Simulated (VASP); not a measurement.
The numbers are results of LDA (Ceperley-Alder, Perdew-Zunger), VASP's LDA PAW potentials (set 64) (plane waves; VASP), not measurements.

Input for VASP

### KPOINTS
```
K-points
0
gamma
2 2 1
0 0 0
```

INCAR:
```
SYSTEM = SiSnPt5
PREC = Accurate; ENCUT = 300; LREAL = F
LASPH = T
EDIFF = 1E-6; NELM = 100; ALGO = Normal
LMAXMIX = 6
ISMEAR = -1; SIGMA = 0.05
ISIF = 2
LWAVE = F; LCHARG = F
```

File POSCAR:
```
SiSnPt5
1
    4.0467180000     0.0000000000     0.0000000000
    0.0000000000     4.0467180000     0.0000000000
    0.0000000000     0.0000000000     7.1558300000
Si Sn Pt
1 1 5
Direct
  0.0000000000   0.0000000000   0.5000000000
  0.5000000000   0.5000000000   0.0000000000
  0.0000000000   0.5000000000   0.2955500000
  0.0000000000   0.5000000000   0.7044500000
  0.5000000000   0.0000000000   0.2955500000
  0.5000000000   0.0000000000   0.7044500000
  0.0000000000   0.0000000000   0.0000000000
```

POTCAR, in this order: Si Sn_d Pt (LDA.64 set). Program: vasp_std.

The resulting files:

OSZICAR:
```
       N       E                     dE             d eps       ncg     rms          rms(c)
DAV:   1     0.461562078295E+03    0.46156E+03   -0.22493E+04   256   0.138E+03
DAV:   2     0.211072861566E+01   -0.45945E+03   -0.43969E+03   256   0.406E+02
DAV:   3    -0.510229295256E+02   -0.53134E+02   -0.51338E+02   256   0.117E+02
DAV:   4    -0.537763939561E+02   -0.27535E+01   -0.26925E+01   336   0.264E+01
DAV:   5    -0.538345169466E+02   -0.58123E-01   -0.58096E-01   304   0.414E+00    0.217E+01
DAV:   6    -0.512156268955E+02    0.26189E+01   -0.13699E+01   272   0.173E+01    0.995E+00
DAV:   7    -0.510355725765E+02    0.18005E+00   -0.12471E+00   304   0.732E+00    0.567E+00
DAV:   8    -0.509520035491E+02    0.83569E-01   -0.54957E-01   296   0.480E+00    0.240E+00
DAV:   9    -0.509229311237E+02    0.29072E-01   -0.10113E-01   320   0.213E+00    0.352E-01
DAV:  10    -0.509220986798E+02    0.83244E-03   -0.66099E-03   304   0.579E-01    0.192E-01
DAV:  11    -0.509219808483E+02    0.11783E-03   -0.93065E-04   288   0.221E-01    0.617E-02
DAV:  12    -0.509219634254E+02    0.17423E-04   -0.15006E-04   304   0.935E-02    0.231E-02
DAV:  13    -0.509219610261E+02    0.23993E-05   -0.10204E-05   272   0.276E-02    0.319E-03
DAV:  14    -0.509219609935E+02    0.32624E-07   -0.82452E-07   192   0.481E-03
   1 F= -.50921961E+02 E0= -.50908310E+02  d E =-.273028E-01
```

OUTCAR:
```
------------------------ aborting loop because EDIFF is reached ----------------------------------------
  FORCE on cell =-STRESS in cart. coord.  units (eV):
  Direction    XX          YY          ZZ          XY          YZ          ZX
  --------------------------------------------------------------------------------------
  Total      -15.7631614    -15.7631614     -5.7156031      0.0000000      0.0000000      0.0000000
  in kB     -215.5202129   -215.5202129    -78.1459996      0.0000000      0.0000000      0.0000000
  external PRESSURE =    -169.7288085 kB  Pullay stress =       0.0000000 kB
  volume of cell :      117.18
      direct lattice vectors                 reciprocal lattice vectors
     4.046718000  0.000000000  0.000000000     0.247113834  0.000000000  0.000000000
     0.000000000  4.046718000  0.000000000     0.000000000  0.247113834  0.000000000
     0.000000000  0.000000000  7.155830000     0.000000000  0.000000000  0.139746193
 POSITION                                       TOTAL-FORCE (eV/Angst)
 -----------------------------------------------------------------------------------
      0.00000      0.00000      3.57791         0.000000     -0.000000      0.000000
      2.02336      2.02336      0.00000         0.000000     -0.000000      0.000000
      0.00000      2.02336      2.11491         0.000000      0.000000      0.033480
      0.00000      2.02336      5.04092        -0.000000      0.000000     -0.033480
      2.02336      0.00000      2.11491         0.000000     -0.000000      0.033480
      2.02336      0.00000      5.04092        -0.000000     -0.000000     -0.033480
      0.00000      0.00000      0.00000         0.000000     -0.000000      0.000000
 -----------------------------------------------------------------------------------
    total drift:                                0.000000     -0.000000     -0.000000
  FREE ENERGIE OF THE ION-ELECTRON SYSTEM (eV)
  ---------------------------------------------------
  free  energy   TOTEN  =       -50.9219609935 eV

  energy  without entropy=      -50.8946581627  energy(sigma->0) =      -50.90830958
```
(Selected blocks of OUTCAR.)

File OUTCAR:
```
 val. band max:        9.4564597538   @ k =   0.5000   0.5000   0.0000

 cond. band min:       9.7250781297   @ k =   0.0000   0.0000   0.0000


 Fermi energy:         9.6098471792

 k-point     1 :       0.0000    0.0000    0.0000
  band No.  band energies     occupation
      1     -11.2155      2.00000
      2     -11.1856      2.00000
      3     -11.1856      2.00000
      4     -11.1323      2.00000
      5     -11.1321      2.00000
      6      -1.4183      2.00000
      7       0.6708      2.00000
      8       1.9572      2.00000
      9       4.1485      2.00000
     10       4.3126      2.00000
     11       4.3126      2.00000
     12       4.3901      2.00000
     13       4.6417      2.00000
     14       4.7040      2.00000
     15       4.7405      2.00000
     16       5.0272      2.00000
     17       5.3151      2.00000
     18       5.3151      2.00000
     19       7.0693      2.00000
     20       7.0693      2.00000
     21       7.3322      2.00000
     22       7.3362      2.00000
     23       7.4805      2.00000
     24       7.6538      2.00000
     25       7.9618      2.00000
     26       7.9618      2.00000
     27       8.5447      2.00000
     28       8.6233      2.00000
     29       8.6420      2.00000
     30       8.6420      2.00000
     31       8.7667      2.00000
     32       9.4238      1.95273
     33       9.4238      1.95273
     34       9.7251      0.18148
     35       9.7661      0.08413
     36      11.8836      0.00000
     37      12.8858      0.00000
     38      14.1872      0.00000
     39      14.2128      0.00000
     40      14.2128      0.00000

 k-point     2 :       0.5000    0.0000    0.0000
  band No.  band energies     occupation
      1     -11.2019      2.00000
      2     -11.1926      2.00000
      3     -11.1844      2.00000
      4     -11.1214      2.00000
      5     -11.1039      2.00000
      6       0.0857      2.00000
      7       1.2390      2.00000
      8       3.0464      2.00000
...
```

At this cut-off the stress carries a Pulay error, which pulls relaxed volumes low.  Unless said otherwise, spin-orbit coupling is left out, though it shifts the bands of the heavy elements here.

The structure comes from a computed database's SiSnPt5 entry (P4/mmm); how it stands against other phases isn't given here. The cell was scaled from the entry's and not relaxed at this level, so the large negative pressure isn't that of the entry's own cell. The k-mesh is coarse (spacing up to 0.88 per Å, 2π included), so the numbers may not be converged in it. The crystal is a metal: "val. band max" and "cond. band min" are only the levels nearest the Fermi energy on these few k-points, not the edges of a gap. The run is one of a series of settings (KPOINTS 2×2×1 Γ-centred mesh against the base run), some of them coarse on purpose.
